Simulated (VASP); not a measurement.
Here is a VASP 6.6.1 calculation.

INCAR

```
ALGO = Normal
DIPOL = 0.5 0.5 0.274
EDIFF = 1E-7
ENCUT = 520
GGA = PE
IDIPOL = 3
ISIF = 2
ISMEAR = 0
ISPIN = 2
IVDW = 12
LASPH = True
LCHARG = False
LDIPOL = True
LORBIT = 11
LREAL = False
LWAVE = False
MAGMOM = 0 0 3
NBANDS = 18
NELM = 150
PREC = Accurate
SIGMA = 0.05
```

Contents of KPOINTS:

```
k-points
0
Gamma
  9 9 1
```

POSCAR

```
SiCN
1.0
    3.0912139046      0.0000000000      0.0000000000
   -1.5456069523      2.6770697699      0.0000000000
    0.0000000000      0.0000000000     17.0000000000
C Si N
1 1 1
Direct
    0.3333333333      0.6666666667      0.2352941176
    0.6666666667      0.3333333333      0.2352941176
    0.7777777778      0.2222222222      0.3511764706
```

Potentials or basis: VASP PAW PBE potentials, release 64 (C, Si, N).

Command:

```console
$ cat potpaw_PBE.64/C/POTCAR potpaw_PBE.64/Si/POTCAR potpaw_PBE.64/N/POTCAR > POTCAR
$ mpirun -np 1 vasp_std > vasp.out
```

Question: What does it give for the dispersion energy per atom?

Answer: -0.135 eV.

Question: Estimate the largest force.

Answer: 3.520 eV/Å.

Question: What does it give for the band gap on the k mesh?

Answer: None (metal or under the smearing width).

Question: Predict the net moment.

Answer: 1.28 μB per cell.

Forces in eV/Å, atoms in the order of the input:
```
C   -0.032  0.018 -1.343
Si   0.522 -0.301  3.468
N   -0.490  0.283 -2.125
```

The PBE+D3(BJ) single point behind this (3 atoms in its input) took 13 min of wall time on one MPI rank of AMD EPYC 7R43 (Zen 3). The host was shared with other jobs, which can slow a run.
